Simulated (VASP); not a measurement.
# TlB (F-43m) in VASP: reference runs

Aim: a first look at TlB with PBE, on the cell as given.

Program: VASP 6.6.1. These are calculated values, not measurements. Logs are shortened: lines on timing, memory, paths and dates and some standing lists are left out, and cuts for length are marked.

**1. The structure**

Symmetry: F-43m, No. 216, cubic system. The conventional cell has a = 5.825 Å, b = 5.825 Å, c = 5.825 Å, α = 90.00°, β = 90.00°, γ = 90.00°. Around Tl (site symmetry -43m) lie 4 B at 2.52 Å. Around B (site symmetry -43m) lie 4 Tl at 2.52 Å.

The cell was built by a generator and needn't be a form met in nature.

**2. Single point, PBE**

INCAR reads:

```
SYSTEM = TlB
  PREC = Accurate
  ENCUT = 520
  EDIFF = 1E-7
  ISMEAR = -1
  SIGMA = 0.05
  LREAL = .FALSE.
  LASPH = .TRUE.
  NELM = 100
  ALGO = Normal
  ISIF = 2
  LWAVE = .FALSE.
  LCHARG = .FALSE.
  GGA = PE
  NBANDS = 15
```

KPOINTS reads:

```
regular mesh
0
G
  8 8 8
  0 0 0
```

POSCAR reads:

```
TlB
1.0
    0.0000000000      2.9122838200      2.9122838200
    2.9122838200      0.0000000000      2.9122838200
    2.9122838200      2.9122838200      0.0000000000
Tl B
1 1
Direct
    0.7500000000      0.7500000000      0.7500000000
    0.0000000000      0.0000000000      0.0000000000
```

Potentials or basis: VASP PAW PBE potentials, release 64 (Tl_d, B).

Launch:

```console
cat potpaw_PBE.64/Tl_d/POTCAR potpaw_PBE.64/B/POTCAR > POTCAR
mpirun -np 1 vasp_std > vasp.out
```

OUTCAR:

```text
SYSTEM = TlB
   PREC = Accurate
   ENCUT = 520
   EDIFF = 1E-7
   ISMEAR = -1
   LREAL = .FALSE.
   LASPH = .TRUE.
   NELM = 100
   ISIF = 2
   GGA = PE

 ion  position               nearest neighbor table
   1  0.750  0.750  0.750-   2 2.52   2 2.52   2 2.52   2 2.52
   2  0.000  0.000  0.000-   1 2.52   1 2.52   1 2.52   1 2.52

  LATTYP: Found a face centered cubic cell.
 ALAT       =     5.8245676400

  Lattice vectors:

 A1 = (   0.0000000000,   2.9122838200,   2.9122838200)
 A2 = (   2.9122838200,   0.0000000000,   2.9122838200)
 A3 = (   2.9122838200,   2.9122838200,   0.0000000000)

Analysis of symmetry for initial positions (statically):
=====================================================================
 Subroutine PRICEL returns:
 Original cell was already a primitive cell.

 Routine SETGRP: Setting up the symmetry group for a
 face centered cubic supercell.

 Subroutine GETGRP returns: Found 24 space group operations
 (whereof 24 operations were pure point group operations)
 out of a pool of 48 trial point group operations.

The static configuration has the point symmetry T_d .

Analysis of symmetry for dynamics (positions and initial velocities):
=====================================================================
 Subroutine PRICEL returns:
 Original cell was already a primitive cell.

 Routine SETGRP: Setting up the symmetry group for a
 face centered cubic supercell.

 Subroutine GETGRP returns: Found 24 space group operations
 (whereof 24 operations were pure point group operations)
 out of a pool of 48 trial point group operations.

The dynamic configuration has the point symmetry T_d .

 Subroutine INISYM returns: Found 24 space group operations
 (whereof 24 operations are pure point group operations),
 and found     1 'primitive' translations

----------------------------------------------------------------------------------------

                                     Primitive cell

  volume of cell :      49.4005

  direct lattice vectors                    reciprocal lattice vectors
     0.000000000  2.912283820  2.912283820    -0.171686563  0.171686563  0.171686563
     2.912283820  0.000000000  2.912283820     0.171686563 -0.171686563  0.171686563
     2.912283820  2.912283820  0.000000000     0.171686563  0.171686563 -0.171686563

  length of vectors
     4.118591276  4.118591276  4.118591276     0.297369850  0.297369850  0.297369850

  position of ions in fractional coordinates (direct lattice)
     0.750000000  0.750000000  0.750000000
     0.000000000  0.000000000  0.000000000

  ion indices of the primitive-cell ions
   primitive index   ion index
                 1           1
                 2           2

----------------------------------------------------------------------------------------

 KPOINTS: regular mesh

Automatic generation of k-mesh.
 Grid dimensions read from file:
 generate k-points for:    8    8    8

 Generating k-lattice:

  Cartesian coordinates                     Fractional coordinates (reciprocal lattice)
    -0.021460820  0.021460820  0.021460820     0.125000000  0.000000000  0.000000000
     0.021460820 -0.021460820  0.021460820     0.000000000  0.125000000  0.000000000
     0.021460820  0.021460820 -0.021460820     0.000000000  0.000000000  0.125000000

  Length of vectors
     0.037171231  0.037171231  0.037171231

  Shift w.r.t. Gamma in fractional coordinates (k-lattice)
     0.000000000  0.000000000  0.000000000

 Subroutine IBZKPT returns following result:
 ===========================================

 Found     29 irreducible k-points:

 Following reciprocal coordinates:
            Coordinates               Weight
  0.000000  0.000000  0.000000      1.000000
  0.125000  0.000000  0.000000      8.000000
  0.250000  0.000000  0.000000      8.000000
  0.375000  0.000000  0.000000      8.000000
  0.500000  0.000000  0.000000      4.000000
  0.125000  0.125000  0.000000      6.000000
[... 16 lines left out ...]
  0.500000  0.250000  0.125000     48.000000
 -0.375000  0.250000  0.125000     24.000000
 [... further k-points ...]
   k-points           NKPTS =     29   k-points in BZ     NKDIM =     29   number of bands    NBANDS=     15
   number of dos      NEDOS =    301   number of ions     NIONS =      2
   total plane-waves  NPLWV =  32768
   dimension x,y,z NGX =    32 NGY =   32 NGZ =   32
   dimension x,y,z NGXF=    64 NGYF=   64 NGZF=   64
   ions per type =               1   1
   NGX,Y,Z   is equivalent  to a cutoff of  12.92, 12.92, 12.92 a.u.
   NGXF,Y,Z  is equivalent  to a cutoff of  25.83, 25.83, 25.83 a.u.
 SYSTEM =  TlB
   PREC   = accura    normal or accurate (medium, high low for compatibility)
   ISTART =      0    job   : 0-new  1-cont  2-samecut
   ICHARG =      2    charge: 1-file 2-atom 10-const
   ISPIN  =      1    spin polarized calculation?
   LNONCOLLINEAR =      F non collinear calculations
   LSORBIT =      F    spin-orbit coupling
   LASPH  =      T    aspherical Exc in radial PAW
   ENCUT  =  520.0 eV  38.22 Ry    6.18 a.u.   7.66  7.66  7.66*2*pi/ulx,y,z
   NELM   =    100;   NELMIN=  2; NELMDL= -5     # of ELM steps
   EDIFF  = 0.1E-06   stopping-criterion for ELM
   LREAL  =      F    real-space projection
   EDIFFG = 0.1E-05   stopping-criterion for IOM
   NSW    =      0    number of steps for IOM
   IBRION =     -1    ionic relax: 0-MD 1-quasi-New 2-CG
   NFREE  =      0    steps in history (QN), initial steepest desc. (CG)
   ISIF   =      2    stress and relaxation
   ISYM   =      2    0-nonsym 1-usesym 2-fastsym
   POTIM  = 0.5000    time-step for ionic-motion
   TEBEG  =    0.0;   TEEND  =   0.0 temperature during run
   PSTRESS=    0.0 pullay stress
   NELECT =      16.0000    total number of electrons
   NUPDOWN=      -1.0000    fix difference up-down
   EMIN   =  10.00;   EMAX   =-10.00  energy-range for DOS
   EFERMI =   0.00;   METHOD = LEGACY
   ISMEAR =    -1;   SIGMA  =   0.05  broadening in eV -4-tet -1-fermi 0-gaus
   EFERMI_NEDOS =   21; number of points for ismear=-14 and -15
   IALGO  =     38    algorithm
   IMIX   =      4    mixing-type and parameters
     AMIX     =   0.40;   BMIX     =  1.00
     AMIX_MAG =   1.60;   BMIX_MAG =  1.00
  volume/ion in A,a.u.               =      24.70       166.69
  Fermi-wavevector in a.u.,A,eV,Ry     =   1.124271  2.124565 17.197573  1.263986
  Thomas-Fermi vector in A             =   2.260942
   LORBIT       =      0    0 simple, 1 ext, 2 COOP (PROOUT), +10 PAW based schemes
   GGA     = PE    functional components
   LHFCALC =     F    Hartree Fock is set to
   AEXX    =    0.0000 exact exchange contribution
   IVDW    =     0    specifies the selected vdW correction
   LEPSILON=     F    determine dielectric tensor
   LRPA    =     F    only Hartree local field effects (RPA)
 non-spin polarized calculation
  energy-cutoff  :      520.00
  volume of cell :       49.40
 maximum number of plane-waves:      1363
   NGX = 15   NGY = 15   NGZ = 15

 number of electron      15.9999998 magnetization

 Free energy of the ion-electron system (eV)
  ---------------------------------------------------
  ext. energy  EPLUGINS =         0.00000000
  ---------------------------------------------------
  free energy    TOTEN  =        -5.74283007 eV

  energy without entropy =       -5.73059326  energy(sigma->0) =       -5.73671166

 E-fermi :   3.0519     XC(G=0):  -9.0147

 val. band max:        2.9600521790   @ k =  -0.3750   0.1250   0.0000
 cond. band min:       3.0937142226   @ k =   0.5000   0.1250   0.0000
 fundamental gap:      0.1336620436
 Fermi energy:         3.0518922139

 k-point     1 :       0.0000    0.0000    0.0000
  band No.  band energies     occupation
      1      -7.9547      2.00000
      2      -7.9547      2.00000
      3      -7.9547      2.00000
      4      -7.7259      2.00000
      5      -7.7259      2.00000
      6      -6.2900      2.00000
      7       5.0682      0.00000
      8       5.1130      0.00000
      9       5.1130      0.00000
     10       5.1130      0.00000
     11       9.1755      0.00000
     12       9.1755      0.00000
     13       9.1755      0.00000
     14      11.8089      0.00000
     15      15.5391      0.00000

 k-point     2 :       0.1250    0.0000    0.0000
  band No.  band energies     occupation
      1      -7.9727      2.00000
      2      -7.9400      2.00000
      3      -7.9400      2.00000
      4      -7.7263      2.00000
      5      -7.7263      2.00000
      6      -6.0835      2.00000
      7       3.4732      0.00044
      8       4.9045      0.00000
      9       4.9045      0.00000
     10       5.9582      0.00000
     11       8.8895      0.00000
     12       9.4371      0.00000
     13       9.4371      0.00000
     14      12.9670      0.00000
     15      14.8113      0.00000

 k-point     3 :       0.2500    0.0000    0.0000
  band No.  band energies     occupation
      1      -8.0157      2.00000
      2      -7.9112      2.00000
      3      -7.9112      2.00000
      4      -7.7201      2.00000
      5      -7.7201      2.00000
      6      -5.4810      2.00000
      7       1.4712      2.00000
      8       4.4830      0.00000
      9       4.4830      0.00000
     10       6.0185      0.00000
     11       9.3535      0.00000
     12       9.8644      0.00000
     13       9.8644      0.00000
     14      13.0480      0.00000
     15      14.5486      0.00000
[... 343 lines left out ...]
 k-point    23 :       0.5000    0.2500    0.1250
  band No.  band energies     occupation
      1      -8.0639      2.00000
      2      -7.8742      2.00000
      3      -7.8349      2.00000
      4      -7.7502      2.00000
      5      -7.6928      2.00000
      6      -4.0995      2.00000
      7      -0.4084      2.00000
      8       2.2623      2.00000
      9       3.4885      0.00032
     10       7.2712      0.00000
     11       8.8287      0.00000
     12       9.9317      0.00000
     13      11.3843      0.00000
     14      13.4278      0.00000
     15      15.6499      0.00000

 k-point    24 :      -0.3750    0.2500    0.1250
  band No.  band energies     occupation
      1      -8.0675      2.00000
      2      -7.8772      2.00000
      3      -7.8282      2.00000
      4      -7.7335      2.00000
      5      -7.6968      2.00000
      6      -3.4671      2.00000
      7      -1.2761      2.00000
      8       2.1100      2.00000
      9       3.2838      0.01916
     10       7.2739      0.00000
     11       8.8999      0.00000
     12      10.3092      0.00000
     13      11.5772      0.00000
     14      13.5078      0.00000
     15      15.4908      0.00000

 [... further k-points ...]

------------------------ aborting loop because EDIFF is reached ----------------------------------------

  FORCE on cell =-STRESS in cart. coord.  units (eV):
  Direction    XX          YY          ZZ          XY          YZ          ZX
  --------------------------------------------------------------------------------------
  -------------------------------------------------------------------------------------
  Total       -1.9831069     -1.9831069     -1.9831069      0.0000000      0.0000000      0.0000000
  in kB      -64.3169753    -64.3169753    -64.3169753      0.0000000      0.0000000      0.0000000
  external PRESSURE =     -64.3169753 kB  Pullay stress =       0.0000000 kB

 VOLUME and BASIS-vectors are now :
 -----------------------------------------------------------------------------
  energy-cutoff  :      520.00
  volume of cell :       49.40
      direct lattice vectors                 reciprocal lattice vectors
     0.000000000  2.912283820  2.912283820    -0.171686563  0.171686563  0.171686563
     2.912283820  0.000000000  2.912283820     0.171686563 -0.171686563  0.171686563
     2.912283820  2.912283820  0.000000000     0.171686563  0.171686563 -0.171686563

 POSITION                                       TOTAL-FORCE (eV/Angst)
 -----------------------------------------------------------------------------------
      4.36843      4.36843      4.36843         0.000000      0.000000      0.000000
      0.00000      0.00000      0.00000        -0.000000     -0.000000     -0.000000
 -----------------------------------------------------------------------------------
    total drift:                               -0.000000     -0.000000     -0.000000

  FREE ENERGIE OF THE ION-ELECTRON SYSTEM (eV)
  ---------------------------------------------------
  free  energy   TOTEN  =        -5.7428300747 eV

  energy  without entropy=       -5.7305932551  energy(sigma->0) =       -5.73671166
```

Run time: 36 s. Hardware: 1 thread of Intel Xeon Platinum 8175M at 2.50GHz (Skylake/Cascade Lake), shared host; peak memory 0.18 GiB.

What came out:

| Quantity | Value |
| --- | --- |
| Free energy | -5.7428 eV |
| Pressure | -6.4 GPa |
| Band gap on the k mesh | none (metal or under the smearing width) |
